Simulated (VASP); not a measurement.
Si37PO30 (an interface model), 68 atoms in the cell. The cell holds a interface, 68 atoms: a = 7.680 Å, b = 7.680 Å, c = 19.869 Å, α = 101.81°, β = 89.90°, γ = 90.00°. The cell was built by a generator and needn't be a form met in nature.

| Property | Result |
| --- | --- |
| Program | VASP 6.6.1 |
| Task | single point |
| Functional | PBE |
| Potentials or basis | VASP PAW PBE potentials, release 64 (P, Si, O) |
| Cutoff | 400 eV |
| k mesh | 2 × 2 × 1 |
| Occupations | gaussian, width 0.02 eV |
| Spin | no spin polarisation |
| Hole | site 4 |
| Further INCAR settings | ALGO = Fast; EDIFF = 1e-07; NELECT = 332 |

Potentials or basis: VASP PAW PBE potentials, release 64 (P, Si, O).

Launch:

```console
$ cat potpaw_PBE.64/P/POTCAR potpaw_PBE.64/Si/POTCAR potpaw_PBE.64/O/POTCAR > POTCAR
$ mpirun -np 1 vasp_std > vasp.out
```

Hardware: 1 thread of Intel(R) Xeon(R) 6975P-C (Granite Rapids), with other jobs on the host.

Q: How long does it take, and how much memory?

A: Wall time 17 min on 1 thread of Intel(R) Xeon(R) 6975P-C (Granite Rapids), on a shared host, peak memory 0.98 GiB. Counts: scf iterations 20, k points 4.
